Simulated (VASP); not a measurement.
Consider the following.

```
CELL_PARAMETERS angstrom
      0.00000     2.46769     2.46769
      2.46769     0.00000     2.46769
      2.46769     2.46769     0.00000
ATOMIC_POSITIONS crystal
  Eu 0.00000 0.00000 0.00000
  O  0.50000 0.50000 0.50000
```

Level of theory: r2SCAN meta-GGA with spin-orbit coupling, VASP's PBE PAW potentials (set 64) (plane waves; VASP). Run with 520 eV cut-off, 8×8×8 Γ-centred mesh, Gaussian smearing of 0.050 eV, potentials Eu_2 O.

The 4f electrons are frozen in the core of the lanthanide potential, so 4f levels, which can set the real gap, and their magnetism are missing.

Q: Give the energies of bands 9 to 21 at the high-symmetry points, in eV from the valence-band maximum.

A: 
```tsv
band	Γ	X	U	L	W
9	-0.29	-0.40	-1.24	-2.73	-1.64
10	-0.29	-0.40	-1.24	-2.73	-1.64
11	-0.15	-0.01	-0.87	-1.77	-0.52
12	-0.15	-0.01	-0.87	-1.77	-0.52
13	-0.15	0.00	-0.30	-1.76	-0.21
14	-0.15	0.00	-0.30	-1.76	-0.21
15	5.26	3.00	4.90	7.22	6.41
16	5.26	3.00	4.90	7.22	6.41
17	6.39	9.09	8.88	9.71	6.44
18	6.39	9.09	8.88	9.71	6.44
19	6.39	11.45	10.18	9.91	9.94
20	6.39	11.45	10.18	9.91	9.94
21	6.54	12.48	11.35	10.28	12.63
```

The gap is direct, 3.00 eV, from the valence maximum at X to the conduction minimum at X.

The compound is EuO in the rock salt structure. It was relaxed first, which changed the volume by -11 %.
